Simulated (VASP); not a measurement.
# Be4Cr (Im-3m) in VASP: further runs, part 2 of 2

VASP 6.6.1. The steps go on from the part before.

## (3) Relaxation of the atoms, RPBE, collinear spin, ferromagnetic start

The input, INCAR:

```
PREC     = Accurate       # precision mode
ENCUT    = 520            # plane-wave cutoff, eV
EDIFF    = 1E-6           # SCF threshold, eV
ISMEAR   = 1              # smearing method
SIGMA    = 0.2            # smearing width, eV
LREAL    = F              # projectors in reciprocal space
LASPH    = T              # aspherical terms in the spheres
NELM     = 150            # most SCF steps
ALGO     = Normal         # electronic algorithm
ISIF     = 2              # what is computed and relaxed
LWAVE    = F              # write WAVECAR
LCHARG   = F              # write CHGCAR
ISPIN    = 2              # spin polarisation
MAGMOM   = 0 0 0 0 3      # initial moments
LORBIT   = 11             # projections on sites
LMAXMIX  = 4              # l up to which the mixer works
GGA      = RP             # functional
IBRION   = 2              # ionic algorithm
NSW      = 40             # ionic steps
EDIFFG   = -0.02          # ionic threshold
```

The input, KPOINTS:

```
regular mesh
0
Gamma
  9 9 9
```

The input, POSCAR:

```
Be4Cr
1.0
   -2.1814546100      2.1814546100      2.1814546100
    2.1814546100     -2.1814546100      2.1814546100
    2.1814546100      2.1814546100     -2.1814546100
Be Cr
4 1
Direct
    0.0000000000      0.0000000000      0.5000000000
    0.0000000000      0.5000000000      0.0000000000
    0.5000000000      0.0000000000      0.0000000000
    0.5000000000      0.5000000000      0.5000000000
    0.0000000000      0.0000000000      0.0000000000
```

Potentials or basis: VASP PAW PBE potentials, release 64 (Be, Cr_pv).

Started as:

```console
$ cat potpaw_PBE.64/Be/POTCAR potpaw_PBE.64/Cr_pv/POTCAR > POTCAR
$ mpirun -np 1 vasp_std > vasp.out
```

OUTCAR:

```text
PREC = Accurate
   ENCUT = 520
   EDIFF = 1E-6
   ISMEAR = 1
   LREAL = F
   LASPH = T
   NELM = 150
   ISIF = 2
   ISPIN = 2
   LORBIT = 11
   GGA = RP
   IBRION = 2
   NSW = 40
   EDIFFG = -0.02

 ion  position               nearest neighbor table
   1  0.000  0.000  0.500-   5 1.89   5 1.89   4 2.18   2 2.18   3 2.18   2 2.18   3 2.18   4 2.18

   2  0.000  0.500  0.000-   5 1.89   5 1.89   4 2.18   1 2.18   3 2.18   1 2.18   4 2.18   3 2.18

   3  0.500  0.000  0.000-   5 1.89   5 1.89   4 2.18   1 2.18   4 2.18   2 2.18   1 2.18   2 2.18

   4  0.500  0.500  0.500-   5 1.89   5 1.89   3 2.18   1 2.18   3 2.18   2 2.18   1 2.18   2 2.18

   5  0.000  0.000  0.000-   1 1.89   2 1.89   3 1.89   4 1.89   1 1.89   2 1.89   3 1.89   4 1.89

  LATTYP: Found a body centered cubic cell.
 ALAT       =     4.3629092200

  Lattice vectors:

 A1 = (  -2.1814546100,   2.1814546100,   2.1814546100)
 A2 = (   2.1814546100,  -2.1814546100,   2.1814546100)
 A3 = (   2.1814546100,   2.1814546100,  -2.1814546100)

Analysis of symmetry for initial positions (statically):
=====================================================================
 Subroutine PRICEL returns:
 Original cell was already a primitive cell.

 Routine SETGRP: Setting up the symmetry group for a
 body centered cubic supercell.

 Subroutine GETGRP returns: Found 48 space group operations
 (whereof 48 operations were pure point group operations)
 out of a pool of 48 trial point group operations.

The static configuration has the point symmetry O_h .

Analysis of symmetry for dynamics (positions and initial velocities):
=====================================================================
 Subroutine PRICEL returns:
 Original cell was already a primitive cell.

 Routine SETGRP: Setting up the symmetry group for a
 body centered cubic supercell.

 Subroutine GETGRP returns: Found 48 space group operations
 (whereof 48 operations were pure point group operations)
 out of a pool of 48 trial point group operations.

The dynamic configuration has the point symmetry O_h .

Analysis of structural, dynamic, and magnetic symmetry:
=====================================================================
 Subroutine PRICEL returns:
 Original cell was already a primitive cell.

 Routine SETGRP: Setting up the symmetry group for a
 body centered cubic supercell.

 Subroutine GETGRP returns: Found 48 space group operations
 (whereof 48 operations were pure point group operations)
 out of a pool of 48 trial point group operations.

The overall configuration has the point symmetry O_h .

 Subroutine INISYM returns: Found 48 space group operations
 (whereof 48 operations are pure point group operations),
 and found     1 'primitive' translations

----------------------------------------------------------------------------------------

                                     Primitive cell

  volume of cell :      41.5239

  direct lattice vectors                    reciprocal lattice vectors
    -2.181454610  2.181454610  2.181454610     0.000000000  0.229204861  0.229204861
     2.181454610 -2.181454610  2.181454610     0.229204861  0.000000000  0.229204861
     2.181454610  2.181454610 -2.181454610     0.229204861  0.229204861  0.000000000

  length of vectors
     3.778390219  3.778390219  3.778390219     0.324144623  0.324144623  0.324144623

  position of ions in fractional coordinates (direct lattice)
     0.000000000  0.000000000  0.500000000
[... 89 lines left out ...]
   NFREE  =      1    steps in history (QN), initial steepest desc. (CG)
   ISIF   =      2    stress and relaxation
   ISYM   =      2    0-nonsym 1-usesym 2-fastsym
   POTIM  = 0.5000    time-step for ionic-motion
   TEBEG  =    0.0;   TEEND  =   0.0 temperature during run
   PSTRESS=    0.0 pullay stress
   NELECT =      20.0000    total number of electrons
   NUPDOWN=      -1.0000    fix difference up-down
   EMIN   =  10.00;   EMAX   =-10.00  energy-range for DOS
   EFERMI =   0.00;   METHOD = LEGACY
   ISMEAR =     1;   SIGMA  =   0.20  broadening in eV -4-tet -1-fermi 0-gaus
   EFERMI_NEDOS =   21; number of points for ismear=-14 and -15
   IALGO  =     38    algorithm
   IMIX   =      4    mixing-type and parameters
     AMIX     =   0.40;   BMIX     =  1.00
     AMIX_MAG =   1.60;   BMIX_MAG =  1.00
  volume/ion in A,a.u.               =       8.30        56.04
  Fermi-wavevector in a.u.,A,eV,Ry     =   1.283272  2.425032 22.405891  1.646787
  Thomas-Fermi vector in A             =   2.415534
   LORBIT       =     11    0 simple, 1 ext, 2 COOP (PROOUT), +10 PAW based schemes
   GGA     = RP    functional components
   LHFCALC =     F    Hartree Fock is set to
   AEXX    =    0.0000 exact exchange contribution
   IVDW    =     0    specifies the selected vdW correction
   LEPSILON=     F    determine dielectric tensor
   LRPA    =     F    only Hartree local field effects (RPA)
 conjugate gradient relaxation of ions
 spin polarized calculation
 Methfessel and Paxton  Order N= 1 SIGMA  =   0.20
  energy-cutoff  :      520.00
  volume of cell :       41.52
 maximum number of plane-waves:      1136
   NGX = 13   NGY = 13   NGZ = 13

 number of electron      20.0000014 magnetization       0.5442859

 Free energy of the ion-electron system (eV)
  ---------------------------------------------------
  ext. energy  EPLUGINS =         0.00000000
  ---------------------------------------------------
  free energy    TOTEN  =       -12.65581719 eV

  energy without entropy =      -12.65117329  energy(sigma->0) =      -12.65426922

 E-fermi :   7.2720     XC(G=0): -11.3147

 val. band max:        7.2713254322   @ k =   0.1111   0.1111   0.1111
 cond. band min:       7.2815440112   @ k =  -0.4444  -0.4444   0.3333
 fundamental gap:      0.0102185790
 Fermi energy:         7.2720056460

 spin component 1

 k-point     1 :       0.0000    0.0000    0.0000
  band No.  band energies     occupation
      1     -33.9729      1.00000
      2     -33.9729      1.00000
      3     -33.9729      1.00000
      4      -1.9139      1.00000
      5       6.4056      1.00000
      6       6.4056      1.00000
[... 435 lines left out ...]
      5       1.4345      1.00000
      6       3.5757      1.00000
[... 8 lines left out ...]
     15      12.8849      0.00000
     16      13.8908      0.00000

 [... further k-points ...]

 spin component 2

 k-point     1 :       0.0000    0.0000    0.0000
  band No.  band energies     occupation
      1     -33.5946      1.00000
      2     -33.5946      1.00000
      3     -33.5946      1.00000
      4      -1.8290      1.00000
      5       6.6096      1.00001
      6       6.6096      1.00001
[... 435 lines left out ...]
      5       1.5468      1.00000
      6       3.7268      1.00000
[... 8 lines left out ...]
     15      13.0961      0.00000
     16      14.0469      0.00000

 [... further k-points ...]
[... 5 lines left out ...]
  --------------------------------------------------------------------------------------
  -------------------------------------------------------------------------------------
  Total       19.1323602     19.1323602     19.1323602     -0.0000000     -0.0000000      0.0000000
  in kB      738.2111448    738.2111448    738.2111448     -0.0000000     -0.0000000      0.0000000
  external PRESSURE =     738.2111448 kB  Pullay stress =       0.0000000 kB

 VOLUME and BASIS-vectors are now :
 -----------------------------------------------------------------------------
  energy-cutoff  :      520.00
  volume of cell :       41.52
      direct lattice vectors                 reciprocal lattice vectors
    -2.181454610  2.181454610  2.181454610     0.000000000  0.229204861  0.229204861
     2.181454610 -2.181454610  2.181454610     0.229204861  0.000000000  0.229204861
     2.181454610  2.181454610 -2.181454610     0.229204861  0.229204861  0.000000000

 POSITION                                       TOTAL-FORCE (eV/Angst)
 -----------------------------------------------------------------------------------
      1.09073      1.09073     -1.09073        -0.000000      0.000000      0.000000
      1.09073     -1.09073      1.09073         0.000000     -0.000000     -0.000000
     -1.09073      1.09073      1.09073        -0.000000     -0.000000      0.000000
      1.09073      1.09073      1.09073        -0.000000      0.000000     -0.000000
      0.00000      0.00000      0.00000         0.000000      0.000000     -0.000000
 -----------------------------------------------------------------------------------
    total drift:                               -0.000000     -0.000000     -0.000000

  FREE ENERGIE OF THE ION-ELECTRON SYSTEM (eV)
  ---------------------------------------------------
  free  energy   TOTEN  =       -12.6558171867 eV

  energy  without entropy=      -12.6511732912  energy(sigma->0) =      -12.65426922

 reached required accuracy - stopping structural energy minimisation

 total charge

# of ion       s       p       d       tot
------------------------------------------
    1        0.568   0.820   0.000   1.387
    2        0.568   0.820   0.000   1.387
    3        0.568   0.820   0.000   1.387
    4        0.568   0.820   0.000   1.387
    5        0.643   6.336   5.372  12.351
--------------------------------------------------
tot          2.914   9.615   5.372  17.901

 magnetization (x)

# of ion       s       p       d       tot
------------------------------------------
    1        0.005   0.012   0.000   0.017
    2        0.005   0.012   0.000   0.017
    3        0.005   0.012   0.000   0.017
    4        0.005   0.012   0.000   0.017
    5        0.003   0.026   0.416   0.444
--------------------------------------------------
tot          0.023   0.074   0.416   0.514
```

Run time: 64 s. Hardware: 1 thread of Intel Xeon Platinum 8375C at 2.90GHz (Ice Lake), shared host; peak memory 0.19 GiB.

Results:

| Property | Result |
| --- | --- |
| Free energy | -12.6558 eV |
| Pressure after relaxing | 73.8 GPa |
| Band gap on the k mesh | none (metal or under the smearing width) |
| Net moment | 0.54 μB per cell |
| Site moments | Be +0.02; Cr +0.44 μB |
| Valence electrons inside the program's atomic spheres | Be 1.39; Cr 12.35 |

Final structure:
```yaml
crystal:
  lattice:
    - [-2.18145, 2.18145, 2.18145]
    - [2.18145, -2.18145, 2.18145]
    - [2.18145, 2.18145, -2.18145]
  atoms:
    - { symbol: Be, position: [0.00000, 0.00000, 0.50000] }
    - { symbol: Be, position: [0.00000, 0.50000, 0.00000] }
    - { symbol: Be, position: [0.50000, 0.00000, 0.00000] }
    - { symbol: Be, position: [0.50000, 0.50000, 0.50000] }
    - { symbol: Cr, position: [0.00000, 0.00000, 0.00000] }
```

Levels at points of the mesh, in eV from the Fermi level:
Spin up:
```tsv
k point	band 8	band 9	band 10	band 11	band 12	band 13
(0.00, 0.00, 0.00)	-0.01	-0.01	1.00	1.00	1.00	1.27
```
Spin down:
```csv
k point,band 7,band 8,band 9,band 10,band 11,band 12,band 13,band 14
"(0.00, 0.00, 0.00)",-0.66,0.46,0.46,1.01,1.01,1.01,1.43,1.43
```

Caveat: the relaxation stopped at its first step, so nothing moved; the pressure on the cell as given is tens of GPa; the PAW data sets were made with another functional, which shifts forces and pressure a little.

## (4) The reference run

An earlier run on the cell as given: functional PBE; potentials or basis VASP PAW PBE potentials, release 64 (Be, Cr_pv); cutoff 520 eV; k mesh 9 × 9 × 9; occupations fermi-dirac, width 0.05 eV; collinear spin, ferromagnetic start; starting moments [0.0, 0.0, 0.0, 0.0, 3.0] μB.

* Pressure: 69.3 GPa
* Band gap on the k mesh: none (metal or under the smearing width)
* Net moment: 0.08 μB per cell
* Site moments: Be +0.00; Cr +0.06 μB
* Valence electrons inside the program's atomic spheres: Be 1.38; Cr 12.34

## (5) Overview

| task | level | cell | cutoff (eV) | smearing | gap on the mesh (eV) | pressure (GPa) | moment (μB) |
| --- | --- | --- | --- | --- | --- | --- | --- |
| relaxation of cell and atoms | PBE | relaxed | 600 | methfessel-paxton 0.2 eV | none | -0.1 | 4.02 |
| relaxation of the atoms | RPBE | atoms relaxed | 520 | methfessel-paxton 0.2 eV | none | 73.8 | 0.54 |
| single point | PBE | as given | 520 | fermi-dirac 0.05 eV | none | 69.3 | 0.08 |

Alike in all rows: potentials or basis VASP PAW PBE potentials, release 64 (Be, Cr_pv); spin collinear, ferromagnetic start; k mesh 9 × 9 × 9.

Caveats: the pressure on the cell as given is tens of GPa (some runs); the relaxation stopped at its first step, so nothing moved (some runs); the PAW data sets were made with another functional, which shifts forces and pressure a little (some runs).

Total energies depend on the potentials used, so only differences within one code and one set of settings carry meaning.
